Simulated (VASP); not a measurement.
All values below come from HSE06 screened hybrid, VASP's PBE PAW potentials (set 64) (plane waves; VASP 6.6.1).

A VASP calculation is set up with these files.

### KPOINTS
```
K-points
0
gamma
1 1 1
```

**INCAR**
```
SYSTEM=Ga35MgN35
PREC=Normal; ENCUT=400; LREAL=Auto
LASPH=.True.; ISYM=0; NELECT=283.0
EDIFF=1E-5; NELM=50; NELMIN=4
ALGO=Normal; LMAXMIX=4
ISMEAR=0; SIGMA=0.05
GGA=PE; LHFCALC=.True.; AEXX=0.25
HFSCREEN=0.2; PRECFOCK=Fast
ISPIN=2; MAGMOM=71*0.0423; NUPDOWN=3
ISIF=0
LWAVE=.False.; LCHARG=.False.; LORBIT=10
```

### POSCAR
```
Ga35MgN35
1.0
  4.8683178927  -8.4321738171   0.0000000000
  4.8683178927   8.4321738171   0.0000000000
  0.0000000000   0.0000000000  10.5562839806
Ga N Mg
35 35 1
Direct
  0.2215285559   0.1126314153   0.2509169575
  0.1110668117   0.2222365947   0.9995861765
  0.2214837725   0.1101189331   0.7501127756
  0.1126660681   0.2362937823   0.5028790042
  0.2278489950   0.4468255760   0.2546012862
  0.1111651079   0.5552433476   0.9995822452
  0.2223642412   0.4444501673   0.7515237483
  0.1124914774   0.5427932358   0.5031144217
  0.2213649063   0.7749531305   0.2509755895
  0.1114546977   0.8889379804   0.0016143127
  0.2215280036   0.7779670488   0.7501902581
  0.1105898150   0.8885819303   0.4996194177
  0.5544155771   0.1103802842   0.2504046918
  0.4441270742   0.2220489995   0.9997239865
  0.5544752377   0.1105410279   0.7498672306
  0.4443149411   0.2232153810   0.4997517070
  0.5576867488   0.4444569916   0.2501834699
  0.4457211006   0.5560815790   0.9982924781
  0.5534656250   0.4451898634   0.7489569715
  0.5577263265   0.7797210305   0.2502220914
  0.4441427635   0.8886512899   0.9998754541
  0.5534953372   0.7748506194   0.7489847358
  0.4441840217   0.8873635435   0.4997857704
  0.8905063086   0.1122816377   0.2500499072
  0.7773851500   0.2219394054   0.0006099002
  0.8870297507   0.1098657818   0.7502026150
  0.7758029052   0.2212199195   0.4994440177
  0.8906998401   0.4445383685   0.2499999720
  0.7779657692   0.5553465596   0.9996733017
  0.8870653186   0.4436388869   0.7502580175
  0.7771025546   0.5541027664   0.4993328793
  0.8891314350   0.7777326278   0.2502535297
  0.7778916046   0.8889997295   0.9995938603
  0.8882274389   0.7773150683   0.7493598441
  0.7771239857   0.8894974653   0.4993736666
  0.2200133088   0.1154442647   0.4397762260
  0.1110043062   0.2221381671   0.1866496705
  0.2218663291   0.1102941159   0.9383510189
  0.1096784883   0.2206180642   0.6920527903
  0.1112663972   0.5549063593   0.1867097827
  0.2221915762   0.4442873977   0.9396588618
  0.1096826896   0.5556427405   0.6922761271
  0.2198618008   0.7708662193   0.4398288143
  0.1123000003   0.8892552034   0.1900510498
  0.2219428273   0.7780903450   0.9384131626
  0.1105769913   0.8885527673   0.6876943464
  0.5529320401   0.1096270661   0.4383033295
  0.4436549344   0.2215202154   0.1875541445
  0.5554090521   0.1109341642   0.9380641413
  0.4435472732   0.2215168004   0.6881537402
  0.5584761745   0.4403148886   0.4358907771
  0.4512859718   0.5588699152   0.1847191285
  0.5562620853   0.4436179294   0.9374578741
  0.4417568740   0.5541564063   0.6914968621
  0.5584798037   0.7845743286   0.4359085269
  0.4436027204   0.8885225308   0.1876478799
  0.5561934534   0.7791205695   0.9374801280
  0.4435555050   0.8885831702   0.6881832022
  0.8907545700   0.1137969752   0.4381795228
  0.7769966910   0.2216396568   0.1886697398
  0.8882408953   0.1111365852   0.9381596366
  0.7764094927   0.2214555510   0.6876716826
  0.8907625214   0.4435076143   0.4381440026
  0.7801997057   0.5558795297   0.1874321231
  0.8883229166   0.4435864447   0.9381989960
  0.7768669687   0.5550813227   0.6878821302
  0.8887037058   0.7776170227   0.4382544770
  0.7800709250   0.8905260415   0.1873862373
  0.8893880779   0.7779160434   0.9378689029
  0.7768859543   0.8882410745   0.6879018622
  0.4407757058   0.5536035406   0.4961978107
```

POTCAR, in this order: Ga N Mg (PBE.64 set). Program: vasp_gam. Read from the step before: WAVECAR.

Output

**OUTCAR**
```
 ion  position               nearest neighbor table
   1  0.222  0.113  0.251-  37 1.98  48 1.99  44 1.99  36 1.99  24 3.22   5 3.22  16 3.23  12 3.23
                             2 3.24  10 3.24  32 3.25  14 3.25  17 3.25  13 3.25   9 3.29   4 3.31
   2  0.111  0.222  1.000-  37 1.97  41 1.98  38 1.99  61 1.99   7 3.22  24 3.23   3 3.23   1 3.24
                            26 3.24   6 3.24  14 3.24  33 3.24  10 3.25  25 3.25  18 3.25   5 3.29
   3  0.221  0.110  0.750-  39 1.97  46 1.98  50 1.98  38 1.99   2 3.23  11 3.23  14 3.24  12 3.24
                            15 3.24  34 3.24  16 3.24  10 3.24  19 3.25   7 3.25  26 3.26   4 3.28
   4  0.113  0.236  0.503-  59 2.00  39 2.00  36 2.04   8 2.99  71 3.14   7 3.16   5 3.17  27 3.21
                            26 3.23  24 3.26   3 3.28  16 3.29   1 3.31  35 3.32
   5  0.228  0.447  0.255-  52 2.02  40 2.03  37 2.03  71 3.12   4 3.17   8 3.17  17 3.22   1 3.22
                            20 3.23   9 3.23  18 3.27  24 3.27  28 3.27   2 3.29   6 3.29
   6  0.111  0.555  1.000-  40 1.98  41 1.98  45 1.99  65 1.99   7 3.22  28 3.23  11 3.23   9 3.24
                            30 3.24   2 3.24  21 3.24  29 3.24  25 3.25  10 3.25  18 3.25   5 3.29
   7  0.222  0.444  0.752-  54 1.96  41 1.99  42 1.99  39 1.99   8 3.16   4 3.16  18 3.21   6 3.22
                             2 3.22  19 3.22  22 3.22   3 3.25  11 3.25  30 3.26  26 3.26  71 3.26
   8  0.112  0.543  0.503-  63 1.99  42 2.00  43 2.04   4 2.99  71 3.15   7 3.16   5 3.17  27 3.21
                            30 3.23  28 3.26  11 3.28  23 3.29   9 3.30  31 3.32
   9  0.221  0.775  0.251-  40 1.98  56 1.99  44 1.99  43 1.99  28 3.22   5 3.23  23 3.23  12 3.24
                             6 3.24  10 3.24  32 3.25  21 3.25  20 3.25  13 3.25   1 3.29   8 3.30
  10  0.111  0.889  0.002-  45 1.98  38 1.98  44 1.99  69 1.99  32 3.23   1 3.24   9 3.24  21 3.24
                            14 3.24  11 3.24   3 3.24   2 3.25  29 3.25   6 3.25  33 3.25  34 3.26
  11  0.222  0.778  0.750-  42 1.97  46 1.98  58 1.98  45 1.99   6 3.23   3 3.23  21 3.24  12 3.24
                            15 3.24  34 3.24  23 3.24  10 3.24  22 3.25   7 3.25  30 3.26   8 3.28
  12  0.111  0.889  0.500-  67 1.98  46 1.99  36 2.01  43 2.02  32 3.23   1 3.23  34 3.24   9 3.24
                             3 3.24  11 3.24  35 3.25  31 3.25  16 3.25  23 3.25
  13  0.554  0.110  0.250-  47 1.98  56 1.98  48 1.99  60 1.99  27 3.22  16 3.23  23 3.24  20 3.24
                            17 3.24  25 3.24  21 3.24  14 3.24   1 3.25   9 3.25  24 3.26  28 3.26
  14  0.444  0.222  1.000-  53 1.98  48 1.98  38 1.98  49 1.99  15 3.23   3 3.24  13 3.24  10 3.24
                            17 3.24   2 3.24  18 3.24  25 3.25  21 3.25  19 3.25  29 3.25   1 3.25
  15  0.554  0.111  0.750-  50 1.98  58 1.98  62 1.98  49 1.99  14 3.23  21 3.24  27 3.24  11 3.24
                             3 3.24  16 3.24  30 3.24  26 3.24  23 3.24  25 3.25  19 3.26  22 3.26
  16  0.444  0.223  0.500-  51 1.95  47 1.98  50 1.99  36 1.99  17 3.23  19 3.23   1 3.23  31 3.23
                            71 3.23  13 3.23  27 3.24  15 3.24   3 3.24  12 3.25  23 3.27   4 3.29
  17  0.558  0.444  0.250-  51 1.96  52 1.99  64 1.99  48 1.99  31 3.22  71 3.22   5 3.22  16 3.23
                            29 3.23  32 3.24  13 3.24  14 3.24  28 3.24   1 3.25  18 3.26  20 3.26
  18  0.446  0.556  0.998-  52 1.97  41 1.98  53 1.99  57 1.99  19 3.21  22 3.21   7 3.21  33 3.24
                            29 3.24  14 3.24  21 3.25   6 3.25   2 3.25  17 3.26  20 3.26   5 3.27
  19  0.553  0.445  0.749-  54 1.96  53 1.99  66 1.99  50 1.99  22 3.21  18 3.21   7 3.22  16 3.23
                            31 3.24  34 3.25   3 3.25  14 3.25  29 3.25  71 3.26  30 3.26  15 3.26
  20  0.558  0.780  0.250-  55 1.96  52 1.99  68 1.99  56 1.99  35 3.22  71 3.22   5 3.23  23 3.23
...
```

**OSZICAR**
```
       N       E                     dE             d eps       ncg     rms          rms(c)
DAV:   1    -0.506196801956E+03   -0.50620E+03   -0.21755E+01   720   0.123E+01    0.933E+00
DAV:   2    -0.506362986838E+03   -0.16618E+00   -0.72647E-01   848   0.143E+00    0.638E+00
DAV:   3    -0.506352733847E+03    0.10253E-01   -0.32525E-02   804   0.485E-01    0.376E+00
DAV:   4    -0.506358091225E+03   -0.53574E-02   -0.50978E-02   828   0.565E-01    0.213E+00
DAV:   5    -0.506352765598E+03    0.53256E-02   -0.18048E-02   816   0.304E-01    0.118E+00
DAV:   6    -0.506350344812E+03    0.24208E-02   -0.35047E-03   840   0.114E-01    0.668E-01
DAV:   7    -0.506349562973E+03    0.78184E-03   -0.20116E-03   816   0.959E-02    0.368E-01
DAV:   8    -0.506349344647E+03    0.21833E-03   -0.70598E-04   848   0.567E-02    0.207E-01
DAV:   9    -0.506349265331E+03    0.79316E-04   -0.31814E-04   848   0.362E-02    0.116E-01
DAV:  10    -0.506349251003E+03    0.14328E-04   -0.16979E-04   816   0.222E-02    0.667E-02
DAV:  11    -0.506349254133E+03   -0.31300E-05   -0.10489E-04   564   0.148E-02    0.390E-02
DAV:  12    -0.506349265884E+03   -0.11751E-04   -0.95941E-05   528   0.125E-02    0.253E-02
DAV:  13    -0.506349279758E+03   -0.13873E-04   -0.82117E-05   444   0.962E-03    0.185E-02
DAV:  14    -0.506349292575E+03   -0.12817E-04   -0.73846E-05   400   0.897E-03    0.156E-02
DAV:  15    -0.506349304314E+03   -0.11739E-04   -0.67738E-05   392   0.874E-03    0.138E-02
DAV:  16    -0.506349314787E+03   -0.10473E-04   -0.61158E-05   408   0.803E-03    0.130E-02
DAV:  17    -0.506349324231E+03   -0.94441E-05   -0.55712E-05   380   0.773E-03
   1 F= -.50634932E+03 E0= -.50634932E+03  d E =-.540154E-07  mag=     3.0000
```

OUTCAR:
```
------------------------ aborting loop because EDIFF is reached ----------------------------------------
  volume of cell :      866.68
      direct lattice vectors                 reciprocal lattice vectors
     4.868317893 -8.432173817  0.000000000     0.102704879 -0.059296690  0.000000000
     4.868317893  8.432173817  0.000000000     0.102704879  0.059296690  0.000000000
     0.000000000  0.000000000 10.556283981     0.000000000  0.000000000  0.094730305
  FREE ENERGIE OF THE ION-ELECTRON SYSTEM (eV)
  ---------------------------------------------------
  free  energy   TOTEN  =      -506.3493242309 eV

  energy  without entropy=     -506.3493241769  energy(sigma->0) =     -506.34932420

  exchange ACFDT corr.  =         0.00000000  see jH, gK, PRB 81, 115126

 total charge

# of ion       s       p       d       tot
------------------------------------------
    1        1.021   1.388   0.377   2.786
    2        1.022   1.404   0.384   2.810
    3        1.024   1.406   0.384   2.813
    4        1.054   1.219   0.270   2.544
    5        1.099   1.207   0.249   2.555
    6        1.022   1.403   0.384   2.809
    7        1.024   1.413   0.392   2.828
    8        1.055   1.219   0.271   2.545
    9        1.021   1.387   0.377   2.785
   10        1.023   1.392   0.378   2.792
   11        1.024   1.406   0.384   2.814
   12        1.021   1.349   0.358   2.728
   13        1.022   1.393   0.379   2.795
   14        1.023   1.400   0.382   2.805
   15        1.024   1.399   0.382   2.805
   16        1.024   1.413   0.390   2.827
   17        1.023   1.402   0.385   2.810
   18        1.023   1.400   0.385   2.808
   19        1.022   1.403   0.385   2.809
   20        1.023   1.402   0.386   2.811
   21        1.023   1.401   0.383   2.806
   22        1.021   1.403   0.385   2.809
   23        1.024   1.412   0.390   2.826
   24        1.022   1.398   0.382   2.802
   25        1.023   1.398   0.381   2.803
   26        1.023   1.402   0.383   2.808
   27        1.021   1.394   0.380   2.795
   28        1.022   1.397   0.381   2.801
   29        1.023   1.399   0.382   2.804
   30        1.023   1.402   0.383   2.809
   31        1.024   1.390   0.378   2.791
   32        1.023   1.395   0.379   2.798
   33        1.023   1.399   0.382   2.804
   34        1.022   1.393   0.379   2.794
   35        1.024   1.389   0.378   2.791
   36        1.245   2.406   0.000   3.651
   37        1.244   2.437   0.000   3.680
   38        1.239   2.447   0.000   3.686
   39        1.246   2.438   0.000   3.684
   40        1.244   2.437   0.000   3.680
   41        1.239   2.451   0.000   3.690
   42        1.246   2.439   0.000   3.685
   43        1.245   2.406   0.000   3.651
   44        1.240   2.441   0.000   3.681
   45        1.239   2.447   0.000   3.686
   46        1.240   2.446   0.000   3.686
   47        1.238   2.448   0.000   3.686
   48        1.239   2.444   0.000   3.683
   49        1.239   2.446   0.000   3.685
   50        1.239   2.445   0.000   3.684
   51        1.239   2.455   0.000   3.694
   52        1.246   2.434   0.000   3.680
   53        1.239   2.447   0.000   3.686
   54        1.238   2.460   0.000   3.698
   55        1.239   2.455   0.000   3.694
   56        1.239   2.445   0.000   3.683
   57        1.239   2.447   0.000   3.686
   58        1.239   2.445   0.000   3.684
   59        1.243   2.430   0.000   3.673
   60        1.239   2.445   0.000   3.684
   61        1.239   2.446   0.000   3.686
   62        1.239   2.445   0.000   3.684
   63        1.243   2.430   0.000   3.673
   64        1.239   2.446   0.000   3.685
   65        1.240   2.446   0.000   3.686
   66        1.239   2.444   0.000   3.683
   67        1.238   2.445   0.000   3.683
   68        1.239   2.446   0.000   3.685
   69        1.240   2.442   0.000   3.682
   70        1.239   2.444   0.000   3.683
   71        0.182   0.178   0.058   0.419
--------------------------------------------------
tot         79.535 134.031  13.063 226.629

 magnetization (x)

# of ion       s       p       d       tot
------------------------------------------
    1        0.008  -0.003   0.004   0.010
    2        0.007   0.003   0.005   0.016
    3        0.008   0.002   0.005   0.014
    4        0.020   0.042   0.015   0.077
    5        0.141   0.145   0.006   0.293
    6        0.007   0.003   0.005   0.016
    7        0.007  -0.004   0.004   0.007
    8        0.023   0.046   0.015   0.083
    9        0.008  -0.002   0.004   0.010
   10        0.009  -0.002   0.003   0.010
   11        0.008   0.002   0.005   0.014
   12        0.001  -0.000   0.003   0.004
   13        0.009  -0.002   0.003   0.010
   14        0.007  -0.002   0.004   0.008
...
```
(Selected blocks of OUTCAR.)

File OUTCAR:
```
 val. band max:        4.5767481680   @ k =   0.0000   0.0000   0.0000

 cond. band min:       2.0284776239   @ k =   0.0000   0.0000   0.0000


 Fermi energy:         4.8690697530

 spin component 1

 k-point     1 :       0.0000    0.0000    0.0000
  band No.  band energies     occupation
      1     -15.3085      1.00000
      2     -14.4300      1.00000
      3     -14.3620      1.00000
      4     -14.0503      1.00000
      5     -14.0439      1.00000
      6     -14.0111      1.00000
      7     -13.9572      1.00000
      8     -13.9246      1.00000
      9     -13.7823      1.00000
     10     -13.3622      1.00000
     11     -13.3548      1.00000
     12     -13.3468      1.00000
     13     -13.3328      1.00000
     14     -13.3200      1.00000
     15     -13.3142      1.00000
     16     -13.3004      1.00000
     17     -13.2851      1.00000
     18     -13.2140      1.00000
     19     -13.1753      1.00000
     20     -13.0918      1.00000
     21     -13.0746      1.00000
     22     -12.7872      1.00000
     23     -12.5897      1.00000
     24     -12.5853      1.00000
     25     -12.5803      1.00000
     26     -12.5351      1.00000
     27     -12.5258      1.00000
     28     -12.4757      1.00000
     29     -12.4690      1.00000
     30     -12.4505      1.00000
     31     -12.4477      1.00000
     32     -12.4129      1.00000
     33     -12.3427      1.00000
     34     -12.2103      1.00000
     35     -12.1704      1.00000
     36      -5.4687      1.00000
     37      -5.0691      1.00000
     38      -4.6719      1.00000
     39      -4.6397      1.00000
     40      -4.6370      1.00000
     41      -4.5911      1.00000
     42      -4.4712      1.00000
     43      -4.4364      1.00000
     44      -4.4319      1.00000
     45      -4.4109      1.00000
     46      -4.3546      1.00000
     47      -4.2402      1.00000
     48      -4.1482      1.00000
     49      -4.1383      1.00000
...
```

NUPDOWN=3 holds the cell in a quartet. This is an excited spin state, not the ground state: the lowest empty spin-down level (2.03 eV) lies below the highest filled spin-up level (4.58 eV), so the printed band edges give no band gap, and the energy and moments belong to the forced state.

The cell is charged, with a uniform compensating background. The supercell is sampled at Γ alone, which is coarse: total energies, pressure and levels can be off, energies of defects by several tenths of an eV.

The cell is a supercell with a defect, built from GaN (wurtzite): Mg_Ga-vac_N, charge -1. The cell's shape comes from a PBE relaxation.
